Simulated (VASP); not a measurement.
Computed with PBE GGA, VASP's PBE PAW potentials (set 64) (plane waves; VASP).

A VASP calculation is set up with these files.

INCAR:
```
SYSTEM = Li
PREC = Normal; ENCUT = 500; LREAL = F
LASPH = T
EDIFF = 1E-8; NELM = 100; ALGO = Normal
ISMEAR = -1; SIGMA = 0.1
GGA = PE
LWAVE = T; LCHARG = F
```

KPOINTS:
```
Automatic mesh
0
Gamma
8 8 8
0 0 0
```

POSCAR:
```
Li
1
   -1.7679630000     1.7679630000     1.7679630000
    1.7679630000    -1.7679630000     1.7679630000
    1.7679630000     1.7679630000    -1.7679630000
Li
1
Direct
  0.0000000000   0.0000000000   0.0000000000
```

POTCAR, in this order: Li_sv_GW (PBE.64 set). Program: vasp_std.

The run wrote:

File OUTCAR:
```
 ion  position               nearest neighbor table
   1  0.000  0.000  0.000-
  LATTYP: Found a body centered cubic cell.
 ALAT       =     3.5359260000
 Subroutine PRICEL returns:
 Original cell was already a primitive cell.
 Subroutine GETGRP returns: Found 48 space group operations
The static configuration has the point symmetry O_h .
The dynamic configuration has the point symmetry O_h .
 Subroutine INISYM returns: Found 48 space group operations
 Subroutine IBZKPT returns following result:
 Found     29 irreducible k-points:

 Following reciprocal coordinates:
            Coordinates               Weight
  0.000000  0.000000  0.000000      1.000000
  0.125000  0.000000  0.000000     12.000000
  0.250000  0.000000  0.000000     12.000000
  0.375000  0.000000  0.000000     12.000000
  0.500000  0.000000  0.000000      6.000000
  0.125000  0.125000  0.000000     24.000000
  0.250000  0.125000  0.000000     48.000000
  0.375000  0.125000  0.000000     48.000000
  0.250000  0.250000  0.000000     24.000000
  0.375000  0.250000  0.000000     24.000000
  0.125000  0.125000  0.125000      8.000000
  0.250000  0.125000  0.125000     24.000000
  0.375000  0.125000  0.125000     12.000000
 -0.125000  0.125000  0.125000      6.000000
  0.250000  0.250000  0.125000     24.000000
 -0.250000  0.250000  0.125000     24.000000
 -0.375000  0.375000  0.125000     24.000000
 -0.250000  0.375000  0.125000     24.000000
  0.500000  0.500000  0.125000     12.000000
 -0.375000  0.500000  0.125000     48.000000
 -0.375000 -0.375000  0.125000      8.000000
  0.250000  0.250000  0.250000      2.000000
 -0.250000  0.250000  0.250000      6.000000
 -0.375000  0.375000  0.250000     24.000000
  0.500000  0.500000  0.250000     12.000000
...
```

OSZICAR:
```
       N       E                     dE             d eps       ncg     rms          rms(c)
DAV:   1    -0.130495673153E+01   -0.13050E+01   -0.58487E+02   290   0.305E+02
DAV:   2    -0.367463370491E+01   -0.23697E+01   -0.23235E+01   375   0.679E+01
DAV:   3    -0.368488691310E+01   -0.10253E-01   -0.10252E-01   345   0.419E+00
DAV:   4    -0.368497139341E+01   -0.84480E-04   -0.84480E-04   375   0.397E-01
DAV:   5    -0.368497238474E+01   -0.99133E-06   -0.99132E-06   345   0.299E-02    0.104E+01
DAV:   6    -0.368255213725E+01    0.24202E-02   -0.33438E-04   325   0.469E-01    0.622E+00
DAV:   7    -0.368138597457E+01    0.11662E-02   -0.68100E-04   325   0.633E-01    0.202E-02
DAV:   8    -0.368136606017E+01    0.19914E-04   -0.13171E-05   360   0.691E-02    0.101E-02
DAV:   9    -0.368136043890E+01    0.56213E-05   -0.60187E-06   310   0.455E-02    0.279E-03
DAV:  10    -0.368136053059E+01   -0.91692E-07   -0.34273E-07   310   0.148E-02    0.118E-03
DAV:  11    -0.368136058480E+01   -0.54209E-07   -0.14257E-09   185   0.490E-04    0.114E-04
DAV:  12    -0.368136057446E+01    0.10333E-07   -0.30899E-10   145   0.416E-04    0.107E-04
DAV:  13    -0.368136057810E+01   -0.36364E-08   -0.35323E-11   145   0.115E-04
   1 F= -.36813606E+01 E0= -.36704898E+01  d E =-.217416E-01
```

**OUTCAR**
```
------------------------ aborting loop because EDIFF is reached ----------------------------------------
  FORCE on cell =-STRESS in cart. coord.  units (eV):
  Direction    XX          YY          ZZ          XY          YZ          ZX
  --------------------------------------------------------------------------------------
  Total       -0.2821847     -0.2821847     -0.2821847     -0.0000000     -0.0000000      0.0000000
  in kB      -20.4533522    -20.4533522    -20.4533522     -0.0000000     -0.0000000      0.0000000
  external PRESSURE =     -20.4533522 kB  Pullay stress =       0.0000000 kB
  volume of cell :       22.10
      direct lattice vectors                 reciprocal lattice vectors
    -1.767963000  1.767963000  1.767963000     0.000000000  0.282811348  0.282811348
     1.767963000 -1.767963000  1.767963000     0.282811348  0.000000000  0.282811348
     1.767963000  1.767963000 -1.767963000     0.282811348  0.282811348  0.000000000
 POSITION                                       TOTAL-FORCE (eV/Angst)
 -----------------------------------------------------------------------------------
      0.00000      0.00000      0.00000        -0.000000      0.000000      0.000000
 -----------------------------------------------------------------------------------
    total drift:                                0.000000     -0.000000      0.000000
  FREE ENERGIE OF THE ION-ELECTRON SYSTEM (eV)
  ---------------------------------------------------
  free  energy   TOTEN  =        -3.6813605781 eV

  energy  without entropy=       -3.6596189866  energy(sigma->0) =       -3.67048978
```
(Selected blocks of OUTCAR.)

File OUTCAR:
```
 val. band max:       -0.0521715055   @ k =   0.2500   0.2500   0.0000

 cond. band min:       0.0831456969   @ k =   0.3750   0.1250   0.0000


 Fermi energy:         0.0040953059

 k-point     1 :       0.0000    0.0000    0.0000
  band No.  band energies     occupation
      1     -46.6788      2.00000
      2      -3.4682      2.00000
      3      13.7049      0.00000
      4      13.7050      0.00000
      5      13.7052      0.00000

 k-point     2 :       0.1250    0.0000    0.0000
  band No.  band energies     occupation
      1     -46.6789      2.00000
      2      -3.1820      2.00000
      3      11.8758      0.00000
      4      12.6104      0.00000
      5      13.2508      0.00000

 k-point     3 :       0.2500    0.0000    0.0000
  band No.  band energies     occupation
      1     -46.6725      2.00000
      2      -2.3225      2.00000
      3       8.1670      0.00000
      4      11.0899      0.00000
      5      12.2589      0.00000

 k-point     4 :       0.3750    0.0000    0.0000
  band No.  band energies     occupation
      1     -46.6684      2.00000
      2      -0.9383      1.99984
      3       4.8172      0.00000
      4      10.0835      0.00000
      5      11.4456      0.00000

 k-point     5 :       0.5000    0.0000    0.0000
  band No.  band energies     occupation
      1     -46.6667      2.00000
      2       0.2504      0.15694
      3       2.9540      0.00000
      4       9.7397      0.00000
      5      11.1500      0.00000

 k-point     6 :       0.1250    0.1250    0.0000
  band No.  band energies     occupation
      1     -46.6751      2.00000
      2      -2.6075      2.00000
      3       9.9343      0.00000
      4      10.4033      0.00000
      5      11.9927      0.00000

 k-point     7 :       0.2500    0.1250    0.0000
  band No.  band energies     occupation
      1     -46.6697      2.00000
      2      -1.4657      2.00000
      3       6.4799      0.00000
...
```

The compound is Li in the bcc structure. This cell is one point of a volume scan, at 1.04 of the reference volume. The k-mesh is coarse (spacing up to 0.31 per Å, 2π included), so the numbers may not be converged in it.
